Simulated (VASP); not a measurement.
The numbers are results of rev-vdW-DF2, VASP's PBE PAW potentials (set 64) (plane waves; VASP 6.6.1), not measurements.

VASP ran on this input.

File POSCAR:
```
W
1.0
 -1.5863774011   1.5863774011   1.5863774011
  1.5863774011  -1.5863774011   1.5863774011
  1.5863774011   1.5863774011  -1.5863774011
W
1
direct
  0.0000000000   0.0000000000   0.0000000000
```

### INCAR
```
# general
SYSTEM  =W
PREC    =Accurate
ENCUT   =520
LREAL   =F
LASPH   =T
ICHARG  =11

# electronic loop
EDIFF   =1E-7
NELM    =100
ALGO    =Normal
LMAXMIX =6

# smearing
ISMEAR  =0
SIGMA   =0.05

# functional
GGA     =MK
LUSE_VDW=T
AGGAC   =0.0
PARAM1  =0.1234568
PARAM2  =0.7114
ZAB_VDW =-1.8867

# output
LWAVE   =F
LCHARG  =F
LORBIT  =11
```

**KPOINTS**
```
k-points along high-symmetry lines
15
Line-mode
Reciprocal
  0.000000   0.000000   0.000000 ! GAMMA
  0.500000  -0.500000   0.500000 ! H

  0.500000  -0.500000   0.500000 ! H
  0.000000   0.000000   0.500000 ! N

  0.000000   0.000000   0.500000 ! N
  0.000000   0.000000   0.000000 ! GAMMA

  0.000000   0.000000   0.000000 ! GAMMA
  0.250000   0.250000   0.250000 ! P

  0.250000   0.250000   0.250000 ! P
  0.500000  -0.500000   0.500000 ! H

  0.250000   0.250000   0.250000 ! P
  0.000000   0.000000   0.500000 ! N
```

POTCAR, in this order: W_sv (PBE.64 set). Program: vasp_std. Read from the step before: CHGCAR.

What VASP printed:

OSZICAR:
```
       N       E                     dE             d eps       ncg     rms          rms(c)
DAV:   1     0.823265819217E+02    0.82327E+02   -0.79830E+03  1980   0.146E+03
DAV:   2    -0.914555991312E+01   -0.91472E+02   -0.88080E+02  2144   0.339E+02
DAV:   3    -0.107691765108E+02   -0.16236E+01   -0.15967E+01  2211   0.437E+01
DAV:   4    -0.107780259796E+02   -0.88495E-02   -0.88476E-02  2127   0.360E+00
DAV:   5    -0.107781035027E+02   -0.77523E-04   -0.77522E-04  2213   0.339E-01
DAV:   6    -0.107781049683E+02   -0.14656E-05   -0.14648E-05  2226   0.444E-02
DAV:   7    -0.107781050027E+02   -0.34412E-07   -0.34719E-07  2192   0.619E-03
   1 F= -.10778105E+02 E0= -.10777852E+02  d E =-.506130E-03
```

File OUTCAR:
```
 val. band max:       11.4228238848   @ k =   0.1786  -0.1786   0.5000

 cond. band min:      11.4960328455   @ k =   0.0536   0.0536   0.4464



 k-point     1 :       0.0000    0.0000    0.0000
  band No.  band energies     occupation
      1     -62.9876      2.00000
      2     -26.5497      2.00000
      3     -26.5497      2.00000
      4     -26.5497      2.00000
      5       1.6631      2.00000
      6       9.9826      2.00000
      7       9.9826      2.00000
      8       9.9826      2.00000
      9      13.4415      0.00000
     10      13.4416      0.00000
     11      25.8039      0.00000

 k-point     2 :       0.0357   -0.0357    0.0357
  band No.  band energies     occupation
      1     -62.9845      2.00000
      2     -26.5732      2.00000
      3     -26.5604      2.00000
      4     -26.5604      2.00000
      5       1.7865      2.00000
      6       9.9697      2.00000
      7       9.9697      2.00000
      8      10.0389      2.00000
      9      13.2513      0.00000
     10      13.5060      0.00000
     11      26.0098      0.00000

 k-point     3 :       0.0714   -0.0714    0.0714
  band No.  band energies     occupation
      1     -62.9750      2.00000
      2     -26.6403      2.00000
      3     -26.5919      2.00000
      4     -26.5919      2.00000
      5       2.1487      2.00000
      6       9.9421      2.00000
      7       9.9421      2.00000
      8      10.2070      2.00000
      9      12.7273      0.00000
     10      13.6909      0.00000
     11      26.5825      0.00000

 k-point     4 :       0.1071   -0.1071    0.1071
  band No.  band energies     occupation
      1     -62.9600      2.00000
      2     -26.7419      2.00000
      3     -26.6430      2.00000
      4     -26.6430      2.00000
      5       2.7256      2.00000
      6       9.9280      2.00000
      7       9.9280      2.00000
      8      10.4841      2.00000
      9      11.9747      0.00000
     10      13.9684      0.00000
...
```

The density is held fixed in this step, so its total energy and stress have no physical meaning. Unless said otherwise, spin-orbit coupling is left out, though it shifts the bands of the heavy elements here.

The compound is W in the bcc structure. It was relaxed first. It is a metal: the "val. band max" and "cond. band min" in OUTCAR are only the highest filled and lowest empty levels at the sampled k-points, and the space between them is no band gap.
